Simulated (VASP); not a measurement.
Calculation: r2SCAN meta-GGA, VASP's PBE PAW potentials (set 64) (plane waves; VASP).

The input files of a VASP run:

### INCAR
```
SYSTEM  =  NaF
PREC  =  Accurate; ENCUT  =  600; LREAL  =  .False.
LASPH  =  .True.
EDIFF  =  1E-7; NELM  =  100; ALGO  =  Normal
LMIXTAU  =  .True.
ISMEAR  =  0; SIGMA  =  0.05
METAGGA  =  R2SCAN
ISIF  =  2
LWAVE  =  .False.; LCHARG  =  .False.
```

### POSCAR
```
NaF
1
    0.0000000000     2.2859400601     2.2859400601
    2.2859400601     0.0000000000     2.2859400601
    2.2859400601     2.2859400601     0.0000000000
Na F
1 1
Direct
  0.0000000000   0.0000000000   0.0000000000
  0.5437456790   0.4562543210   0.5437456790
```

KPOINTS:
```
K-points
0
Gamma
 10 10 10
0 0 0
```

POTCAR, in this order: Na_pv F (PBE.64 set). Program: vasp_std.

Output

### OSZICAR
```
       N       E                     dE             d eps       ncg     rms          rms(c)
DAV:   1     0.118030037606E+03    0.11803E+03   -0.91175E+03  2283   0.177E+03
DAV:   2    -0.892592420459E+01   -0.12696E+03   -0.11832E+03  2393   0.412E+02
DAV:   3    -0.159845654734E+02   -0.70586E+01   -0.70355E+01  2622   0.968E+01
DAV:   4    -0.160606826248E+02   -0.76117E-01   -0.76105E-01  2481   0.107E+01
DAV:   5    -0.160615775182E+02   -0.89489E-03   -0.89488E-03  2577   0.120E+00    0.487E+00
DAV:   6    -0.126476512675E+02    0.34139E+01   -0.15370E+00  2891   0.187E+01    0.161E+00
DAV:   7    -0.125929993775E+02    0.54652E-01   -0.10515E+00  2253   0.142E+01    0.172E+00
DAV:   8    -0.128529925469E+02   -0.25999E+00   -0.42356E-01  2244   0.101E+01    0.631E-01
DAV:   9    -0.122722417541E+02    0.58075E+00   -0.17445E-01  2244   0.511E+00    0.894E-01
DAV:  10    -0.125539188934E+02   -0.28168E+00   -0.26280E-01  2244   0.628E+00    0.276E-01
DAV:  11    -0.125503576069E+02    0.35613E-02   -0.60387E-03  2604   0.935E-01    0.311E-01
DAV:  12    -0.125406812770E+02    0.96763E-02   -0.68233E-03  2247   0.149E+00    0.912E-02
DAV:  13    -0.125424014559E+02   -0.17202E-02   -0.17976E-03  2292   0.606E-01    0.294E-02
DAV:  14    -0.125424027180E+02   -0.12621E-05   -0.27144E-04  2307   0.232E-01    0.284E-02
DAV:  15    -0.125423655298E+02    0.37188E-04   -0.20858E-04  2271   0.199E-01    0.112E-02
DAV:  16    -0.125424189943E+02   -0.53465E-04   -0.39692E-05  2271   0.890E-02    0.369E-03
DAV:  17    -0.125424183489E+02    0.64542E-06   -0.70892E-07  2706   0.138E-02    0.140E-03
DAV:  18    -0.125424167388E+02    0.16101E-05   -0.45227E-07  2268   0.996E-03    0.601E-04
DAV:  19    -0.125424169387E+02   -0.19997E-06   -0.12594E-07  2316   0.579E-03    0.654E-04
DAV:  20    -0.125424169410E+02   -0.22269E-08   -0.62090E-09  1215   0.113E-03
   1 F= -.12542417E+02 E0= -.12542417E+02  d E =-.780263E-15
```

OUTCAR:
```
------------------------ aborting loop because EDIFF is reached ----------------------------------------
  FORCE on cell =-STRESS in cart. coord.  units (eV):
  Direction    XX          YY          ZZ          XY          YZ          ZX
  --------------------------------------------------------------------------------------
  Total       -0.0512303      0.8642940     -0.0512303     -0.0000000      0.0000000     -0.0000000
  in kB       -3.4356788     57.9625622     -3.4356788     -0.0000000      0.0000000     -0.0000000
  external PRESSURE =      17.0304015 kB  Pullay stress =       0.0000000 kB
  volume of cell :       23.89
      direct lattice vectors                 reciprocal lattice vectors
     0.000000000  2.285940060  2.285940060    -0.218728395  0.218728395  0.218728395
     2.285940060  0.000000000  2.285940060     0.218728395 -0.218728395  0.218728395
     2.285940060  2.285940060  0.000000000     0.218728395  0.218728395 -0.218728395
 POSITION                                       TOTAL-FORCE (eV/Angst)
 -----------------------------------------------------------------------------------
      0.00000      0.00000      0.00000         0.000000      0.718851      0.000000
      2.28594      2.48594      2.28594         0.000000     -0.718851      0.000000
 -----------------------------------------------------------------------------------
    total drift:                                0.000009     -0.001894      0.000009
  FREE ENERGIE OF THE ION-ELECTRON SYSTEM (eV)
  ---------------------------------------------------
  free  energy   TOTEN  =       -12.5424169410 eV

  energy  without entropy=      -12.5424169410  energy(sigma->0) =      -12.54241694
```
(Selected blocks of OUTCAR.)

The compound is NaF in the rock salt structure. This cell was strained or had an atom moved on purpose.
